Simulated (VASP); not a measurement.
Data:

```xyz
2
Lattice="0.0000 3.2436 3.2436 3.2436 0.0000 3.2436 3.2436 3.2436 0.0000" Properties=species:S:1:pos:R:3 pbc="T T T"
Hg     0.0000     0.0000     0.0000
Se     1.6218     1.6218     1.6218
```

Calculation: vdW-DF2, VASP's PBE PAW potentials (set 64) (plane waves; VASP). Numerical set-up: 520 eV cut-off, Gaussian smearing of 0.050 eV, potentials Hg Se.

Unless said otherwise, spin-orbit coupling is left out, though it shifts the bands of the heavy elements here.

Q: Estimate the band gap (along the path) with the smallest direct gap where there is one.

A: 
The band gap (along the path) is none (metal, semimetal or under 0.01 eV).

Only differences to runs with the same potentials and settings are physical.

The compound is HgSe in the zinc blende structure. It was relaxed first, which changed the volume by +21 %.
